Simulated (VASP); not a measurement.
# TlRhO2 in VASP: a series of runs

The runs below take TlRhO2 through single point, with PBEsol.

Everything below comes from runs of VASP 6.6.1. Logs are shortened: lines on timing, memory, paths and dates and some standing lists are left out, and cuts for length are marked.

## Step 1: The cell of the first run

The typed cell holds 4 atoms: a = 6.619 Å, b = 6.619 Å, c = 6.619 Å, α = 27.55°, β = 27.55°, γ = 27.55°.

## Step 2: Single point, PBEsol (mode frozen in, largest shift 0.45 Å)

Input file INCAR:

```
SYSTEM = TlRhO2
PREC = Accurate ; ENCUT = 520
EDIFF = 1E-7 ; ISMEAR = 1
SIGMA = 0.2 ; LREAL = .FALSE.
LASPH = .TRUE. ; NELM = 60
ALGO = Normal ; ISIF = 2
LWAVE = .FALSE. ; LCHARG = .FALSE.
GGA = PS ; NBANDS = 28
KPAR = 4
```

Input file KPOINTS:

```
Automatic mesh
0
G
  15 15 15
  0 0 0
```

Input file POSCAR:

```
TlRhO2
1.0
    1.5761480144      0.9099894805      6.3640008806
   -1.5761480144      0.9099894805      6.3640008806
    0.0000000000     -1.8199789607      6.3640008806
Tl Rh O
1 1 2
Direct
    0.0978886753     -0.0846219202     -0.0132667552
    0.3528259485      0.6272276981      0.5199463533
    0.0631856610      0.3464555217      0.2357070602
    0.6329534990      0.9162233598      0.8054748983
```

Potentials or basis: VASP PAW PBE potentials, release 64 (Tl_d, Rh_pv, O).

Started as:

```
$ cat potpaw_PBE.64/Tl_d/POTCAR potpaw_PBE.64/Rh_pv/POTCAR potpaw_PBE.64/O/POTCAR > POTCAR
$ mpirun -np 4 vasp_std > vasp.out
```

OUTCAR:

```text
SYSTEM = TlRhO2
   PREC = Accurate
   ENCUT = 520
   EDIFF = 1E-7
   ISMEAR = 1
   LREAL = .FALSE.
   LASPH = .TRUE.
   NELM = 60
   ISIF = 2
   GGA = PS

 ion  position               nearest neighbor table
   1  0.098  0.915  0.987-   4 2.54   3 2.61   3 2.94   4 3.05   2 3.40   2 3.44   2 3.69
   2  0.353  0.627  0.520-   3 2.03   4 2.03   4 2.04   3 2.04   3 2.05   4 2.05   1 3.40   1 3.44
                             1 3.69
   3  0.063  0.346  0.236-   2 2.03   2 2.04   2 2.05   1 2.61   1 2.94
   4  0.633  0.916  0.805-   2 2.03   2 2.04   2 2.05   1 2.54   1 3.05

  LATTYP: Found a trigonal (rhomboedric) cell.
 ALAT       =     6.6191261225
 COS(alpha) =     0.8865974863

  Lattice vectors:

 A1 = (   1.5761480144,   0.9099894805,   6.3640008806)
 A2 = (  -1.5761480144,   0.9099894805,   6.3640008806)
 A3 = (   0.0000000000,  -1.8199789607,   6.3640008806)

Analysis of symmetry for initial positions (statically):
=====================================================================
 Subroutine PRICEL returns:
 Original cell was already a primitive cell.

 Routine SETGRP: Setting up the symmetry group for a
 trigonal (rhombohedral) supercell.

 Subroutine GETGRP returns: Found  1 space group operations
 (whereof  1 operations were pure point group operations)
 out of a pool of 12 trial point group operations.

The static configuration has the point symmetry C_1 .

Analysis of symmetry for dynamics (positions and initial velocities):
=====================================================================
 Subroutine PRICEL returns:
 Original cell was already a primitive cell.

 Routine SETGRP: Setting up the symmetry group for a
 trigonal (rhombohedral) supercell.

 Subroutine GETGRP returns: Found  1 space group operations
 (whereof  1 operations were pure point group operations)
 out of a pool of 12 trial point group operations.

The dynamic configuration has the point symmetry C_1 .

 Subroutine INISYM returns: Found  1 space group operations
 (whereof  1 operations are pure point group operations),
 and found     1 'primitive' translations

----------------------------------------------------------------------------------------

                                     Primitive cell

  volume of cell :      54.7665

  direct lattice vectors                    reciprocal lattice vectors
     1.576148014  0.909989480  6.364000881     0.317229090  0.183152300  0.052377952
[... 91 lines left out ...]
   LREAL  =      F    real-space projection
   EDIFFG = 0.1E-05   stopping-criterion for IOM
   NSW    =      0    number of steps for IOM
   IBRION =     -1    ionic relax: 0-MD 1-quasi-New 2-CG
   NFREE  =      0    steps in history (QN), initial steepest desc. (CG)
   ISIF   =      2    stress and relaxation
   ISYM   =      2    0-nonsym 1-usesym 2-fastsym
   POTIM  = 0.5000    time-step for ionic-motion
   TEBEG  =    0.0;   TEEND  =   0.0 temperature during run
   PSTRESS=    0.0 pullay stress
   NELECT =      40.0000    total number of electrons
   NUPDOWN=      -1.0000    fix difference up-down
   EMIN   =  10.00;   EMAX   =-10.00  energy-range for DOS
   EFERMI =   0.00;   METHOD = LEGACY
   ISMEAR =     1;   SIGMA  =   0.20  broadening in eV -4-tet -1-fermi 0-gaus
   EFERMI_NEDOS =   21; number of points for ismear=-14 and -15
   IALGO  =     38    algorithm
   IMIX   =      4    mixing-type and parameters
     AMIX     =   0.40;   BMIX     =  1.00
     AMIX_MAG =   1.60;   BMIX_MAG =  1.00
  volume/ion in A,a.u.               =      13.69        92.40
  Fermi-wavevector in a.u.,A,eV,Ry     =   1.474314  2.786049 29.573632  2.173601
  Thomas-Fermi vector in A             =   2.589100
   LORBIT       =      0    0 simple, 1 ext, 2 COOP (PROOUT), +10 PAW based schemes
   GGA     = PS    functional components
   LHFCALC =     F    Hartree Fock is set to
   AEXX    =    0.0000 exact exchange contribution
   IVDW    =     0    specifies the selected vdW correction
   LEPSILON=     F    determine dielectric tensor
   LRPA    =     F    only Hartree local field effects (RPA)
 non-spin polarized calculation
 Methfessel and Paxton  Order N= 1 SIGMA  =   0.20
  energy-cutoff  :      520.00
  volume of cell :       54.77
 maximum number of plane-waves:      1492
 NGX is ok and might be reduce to    50
   NGX = 25   NGY = 25   NGZ = 25

 number of electron      39.9999999 magnetization

 Free energy of the ion-electron system (eV)
  ---------------------------------------------------
  ext. energy  EPLUGINS =         0.00000000
  ---------------------------------------------------
  free energy    TOTEN  =       -23.89434874 eV

  energy without entropy =      -23.89418008  energy(sigma->0) =      -23.89429252

 E-fermi :   7.4203     XC(G=0): -11.9341

 val. band max:        7.4198325260   @ k =  -0.4000   0.2000  -0.2667
 cond. band min:       7.4203516597   @ k =  -0.1333  -0.1333   0.0667
 fundamental gap:      0.0005191336
 Fermi energy:         7.4203487587

 k-point     1 :       0.0000    0.0000    0.0000
  band No.  band energies     occupation
      1     -39.3469      2.00000
      2     -39.3413      2.00000
      3     -39.1714      2.00000
      4     -12.2911      2.00000
      5     -10.5806      2.00000
      6      -4.5586      2.00000
[... 733 lines left out ...]
     27      19.7409      0.00000
     28      19.9482      0.00000

 [... further k-points ...]

------------------------ aborting loop because EDIFF is reached ----------------------------------------

  FORCE on cell =-STRESS in cart. coord.  units (eV):
  Direction    XX          YY          ZZ          XY          YZ          ZX
  --------------------------------------------------------------------------------------
  -------------------------------------------------------------------------------------
  Total        0.1845012      0.2341112      0.6515810     -0.0057324      0.0348341      0.0123862
  in kB        5.3975287      6.8488551     19.0618105     -0.1677010      1.0190619      0.3623559
  external PRESSURE =      10.4360648 kB  Pullay stress =       0.0000000 kB

 VOLUME and BASIS-vectors are now :
 -----------------------------------------------------------------------------
  energy-cutoff  :      520.00
  volume of cell :       54.77
      direct lattice vectors                 reciprocal lattice vectors
     1.576148014  0.909989480  6.364000881     0.317229090  0.183152300  0.052377952
    -1.576148014  0.909989480  6.364000881    -0.317229090  0.183152300  0.052377952
     0.000000000 -1.819978961  6.364000881     0.000000000 -0.366304601  0.052377952

 POSITION                                       TOTAL-FORCE (eV/Angst)
 -----------------------------------------------------------------------------------
     -1.28848     -0.87377     12.72800        -0.080056     -0.006981     -0.048698
     -0.43250     -0.05445      9.54600        -0.212910     -0.025330      0.020382
     -0.44648     -0.05621      4.10700         0.135209     -0.036449     -0.123875
     -0.44648     -0.05621     14.98501         0.157758      0.068760      0.152191
 -----------------------------------------------------------------------------------
    total drift:                                0.000317      0.000063      0.000141

  FREE ENERGIE OF THE ION-ELECTRON SYSTEM (eV)
  ---------------------------------------------------
  free  energy   TOTEN  =       -23.8943487393 eV

  energy  without entropy=      -23.8941800772  energy(sigma->0) =      -23.89429252
```

stdout:

```text
POSCAR found type information on POSCAR TlRhO
 POSCAR found :  3 types and       4 ions
 scaLAPACK will be used
 -----------------------------------------------------------------------------
|                                                                             |
|                                                                             |
|     You enforced a specific xc type in the INCAR file but a different       |
|     I HOPE YOU KNOW WHAT YOU ARE DOING!                                     |
|                                                                             |
 -----------------------------------------------------------------------------

 LDA part: xc-table for (Slater+PW92), standard interpolation
 POSCAR, INCAR and KPOINTS ok, starting setup
 FFT: planning ... GRIDC
 FFT: planning ... GRID_SOFT
 FFT: planning ... GRID
 WAVECAR not read
 entering main loop
```

Run time: 26 min. Hardware: 4 MPI ranks of Intel Xeon 6975P-C (Granite Rapids), shared host; peak memory 2.3 GiB.

What came out:

- Free energy: -23.8943 eV
- Pressure: 1.0 GPa
- Largest force: 0.230 eV/Å
- Band gap on the k mesh: zero (band 20 reaches 7.53 eV, above the bottom of band 21 at 6.89 eV)

Forces on the atoms (eV/Å):
```
Tl  -0.080 -0.007 -0.049
Rh  -0.213 -0.025  0.020
O    0.135 -0.036 -0.124
O    0.158  0.069  0.152
```

Stress tensor (GPa, compression positive):
```
 0.54 -0.02  0.04
-0.02  0.68  0.10
 0.04  0.10  1.91
```

Caveat: the cell differs from its parent crystal (mode frozen in, largest shift 0.45 Å); the PAW data sets were made with another functional, which shifts forces and pressure a little; spin-orbit coupling is left out, which moves the levels of the heavy elements.

## Step 3: Single point, PBEsol (mode frozen in, largest shift 0.45 Å)

Input file INCAR:

```
PREC = Accurate
ENCUT = 520
EDIFF = 1E-6
ISMEAR = 1
SIGMA = 0.2
LREAL = False
LASPH = True
NELM = 80
ALGO = Normal
ISIF = 2
LWAVE = False
LCHARG = True
GGA = PS
LELF = True
LVHAR = True
NBANDS = 28
```

Input file KPOINTS:

```
Automatic mesh
0
Gamma
  15 15 15
```

Input file POSCAR:

```
TlRhO2
1.0
    1.5761480144      0.9099894805      6.3640008806
   -1.5761480144      0.9099894805      6.3640008806
    0.0000000000     -1.8199789607      6.3640008806
Tl Rh O
1 1 2
Direct
    0.0919757276      0.0000000000     -0.0919757276
    0.3617159705      0.5000000000      0.6382840295
    0.0723629906      0.2151160810      0.3578691714
    0.6421308286      0.7848839190      0.9276370094
```

Potentials or basis: VASP PAW PBE potentials, release 64 (Tl_d, Rh_pv, O).

Started as:

```
$ cat potpaw_PBE.64/Tl_d/POTCAR potpaw_PBE.64/Rh_pv/POTCAR potpaw_PBE.64/O/POTCAR > POTCAR
$ mpirun -np 1 vasp_std > vasp.out
```

It took 45 min on 1 thread of Intel Xeon 6975P-C (Granite Rapids), shared host; peak memory 1.4 GiB.

Results (log left out):

```yaml
Free_energy: -23.8942 eV
Pressure: 1.0 GPa
Largest_force: 0.215 eV/Å
Band_gap_on_the_k_mesh: zero (band 20 reaches 7.53 eV, above the bottom of band 21 at 6.89 eV)
```

Forces in eV/Å, atoms in the order of the input:
```
Tl  -0.041 -0.070  0.000
Rh  -0.108 -0.186  0.000
O    0.027  0.156 -0.138
O    0.121  0.101  0.138
```

Stress tensor (GPa, compression positive):
```
 0.65 -0.07  0.09
-0.07  0.58 -0.05
 0.09 -0.05  1.91
```

Levels at points of the mesh, in eV from the Fermi level:
| k point | band 18 | band 19 | band 20 | band 21 | band 22 | band 23 |
| --- | --- | --- | --- | --- | --- | --- |
| (0.00, 0.00, 0.00) | -1.87 | -1.86 | 0.10 | 3.02 | 3.05 | 3.15 |

Caveat: the cell differs from its parent crystal (mode frozen in, largest shift 0.45 Å); the PAW data sets were made with another functional, which shifts forces and pressure a little; spin-orbit coupling is left out, which moves the levels of the heavy elements.
